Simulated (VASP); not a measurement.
# CH₂IBr: molecular dynamics at constant energy

CH₂IBr, molecule in box, 5 atoms in the cell. PBE, molecular dynamics; PAW potentials Br, C, I, H (PBE set).

Ensemble: NVE; Starting temperature (K): 1000; Hydrogen mass (amu): natural.

## Input

INCAR:
```
GGA = PE
PREC = Normal
ENCUT = 400
EDIFF = 1E-6
NELMIN = 4
NELM = 60
ALGO = Normal
LREAL = Auto
LASPH = True
ISMEAR = 0
SIGMA = 0.05
ISYM = 0
LWAVE = False
LCHARG = False
IBRION = 0
NSW = 160
POTIM = 0.25
TEBEG = 1000
MDALGO = 1
ANDERSEN_PROB = 0.0
ISIF = 0
RANDOM_SEED = 378820 0 0
NCORE = 4
```

KPOINTS:
```
k-points
0
Gamma
  1 1 1
```

POSCAR:
```
H2CIBr
1.0
   13.0000000000      0.0000000000      0.0000000000
    0.0000000000     11.0000000000      0.0000000000
    0.0000000000      0.0000000000     12.0000000000
Br C I H
1 1 1 2
Direct
    0.3766923100      0.4773090900      0.5308750000
    0.5178615400      0.4930181800      0.4861666700
    0.6253076900      0.4147454500      0.5988166700
    0.5355769200      0.5890727300      0.4801916700
    0.5270846200      0.4471636400      0.4068500000
```

Commands:
```
cat potpaw_PBE.64/Br/POTCAR potpaw_PBE.64/C/POTCAR potpaw_PBE.64/I/POTCAR potpaw_PBE.64/H/POTCAR > POTCAR
mpirun -np 4 vasp_gam > vasp.out
```

## Result

- Spread of the conserved energy (meV/atom): 0.29
- Rise of the mean potential energy above the start (meV/atom): 43.7
- Mean temperature (K): 576
- Electronic steps per ionic step after the first: 4.5

Course of the run:

| Time (fs) | Temperature (K) | Potential energy less the first (meV/atom) | Conserved energy less the first (meV/atom) |
|---|---|---|---|
| 0 | 998 | 0.0 | 0.00 |
| 3 | 543 | 47.2 | 0.18 |
| 6 | 512 | 50.3 | 0.11 |
| 9 | 356 | 66.6 | 0.18 |
| 12 | 556 | 45.8 | 0.14 |
| 16 | 757 | 24.9 | 0.03 |
| 18 | 381 | 64.0 | 0.19 |
| 22 | 676 | 33.2 | 0.02 |
| 25 | 469 | 54.9 | 0.21 |
| 28 | 809 | 19.6 | 0.10 |
| 31 | 650 | 36.1 | 0.17 |
| 34 | 542 | 47.3 | 0.12 |
| 37 | 593 | 41.9 | 0.04 |
| 40 | 282 | 74.3 | 0.23 |

The mean temperature lies below the starting 1000 K, since the atoms start on their sites and part of their kinetic energy turns into potential energy.

REPORT:
```
MDALGO =   1
         ANDERSEN_PROB =  0.00000000
               SCALING =       0
                 CNEXP =     9.000   14.000
           RANDOM_SEED =            378820                0                0

   original number of atomic DOF:         12
   number of independent constraints:      0
   number of active DOF:                  12

========================================
         MD step No.       1
========================================

  Atomic velocities initialized by STEP_tb

  >Energies
                    E_tot             E_pot             E_kin               EPS                ES
   e_b>   -0.18480001E+02   -0.18995813E+02    0.51581267E+00    0.00000000E+00    0.00000000E+00

  >Temperature
               T_sim     T_inst
   tmprt>   1000.000    997.620

  >Thermostat, num. of collisions:                0

           RANDOM_SEED =            378820               60                0

[... steps left out ...]

========================================
         MD step No.     160
========================================

  >Energies
                    E_tot             E_pot             E_kin               EPS                ES
   e_b>   -0.18478845E+02   -0.18624403E+02    0.14555784E+00    0.00000000E+00    0.00000000E+00

  >Temperature
               T_sim     T_inst
   tmprt>   1000.000    281.520

  >Thermostat, num. of collisions:                0

           RANDOM_SEED =            378820             4830                0
```

OSZICAR:
```
N       E                     dE             d eps       ncg     rms          rms(c)
DAV:   1     0.192494418921E+03    0.19249E+03   -0.42277E+03    28   0.689E+02
DAV:   2     0.342537809994E+02   -0.15824E+03   -0.15580E+03    56   0.117E+02
DAV:   3    -0.175845807145E+02   -0.51838E+02   -0.51782E+02    42   0.931E+01
DAV:   4    -0.205486545373E+02   -0.29641E+01   -0.29433E+01    40   0.266E+01
DAV:   5    -0.205883704854E+02   -0.39716E-01   -0.39630E-01    34   0.388E+00    0.119E+01
DAV:   6    -0.191816751031E+02    0.14067E+01   -0.22343E+00    34   0.129E+01    0.627E+00
DAV:   7    -0.190214033883E+02    0.16027E+00   -0.92877E-01    40   0.698E+00    0.214E+00
DAV:   8    -0.189895137193E+02    0.31890E-01   -0.80297E-02    40   0.199E+00    0.760E-01
DAV:   9    -0.189865232944E+02    0.29904E-02   -0.10476E-02    40   0.729E-01    0.294E-01
DAV:  10    -0.189871494488E+02   -0.62615E-03   -0.12909E-03    40   0.268E-01    0.171E-01
DAV:  11    -0.189885968521E+02   -0.14474E-02   -0.11318E-03    34   0.257E-01    0.766E-02
DAV:  12    -0.189897448876E+02   -0.11480E-02   -0.38160E-04    40   0.122E-01    0.681E-02
[... left out ...]
    155 T=   486. E= -.18479324E+02 F= -.18730759E+02 E0= -.18730759E+02  EK= 0.25143E+00 SP= 0.00E+00 SK= 0.00E+00
    159 T=   308. E= -.18478912E+02 F= -.18638028E+02 E0= -.18638028E+02  EK= 0.15912E+00 SP= 0.00E+00 SK= 0.00E+00
[... last step whole ...]
       N       E                     dE             d eps       ncg     rms          rms(c)
DAV:   1    -0.186243997239E+02    0.13628E-01   -0.15008E-04    50   0.247E-01    0.164E-03
DAV:   2    -0.186244015819E+02   -0.18580E-05   -0.10462E-05    40   0.259E-02    0.199E-03
DAV:   3    -0.186244018344E+02   -0.25249E-06   -0.10556E-07    32   0.257E-03    0.170E-03
DAV:   4    -0.186244026090E+02   -0.77466E-06   -0.30717E-08    32   0.130E-03
    160 T=   282. E= -.18478845E+02 F= -.18624403E+02 E0= -.18624403E+02  EK= 0.14556E+00 SP= 0.00E+00 SK= 0.00E+00
```

Limits: 40 fs of 5 atoms are too short for converged averages; so short a run can't show a slow drift of the energy.

VASP 6.6.1 took 245 s on 4 cores (Intel Xeon 6975P-C (Granite Rapids)), a shared host.
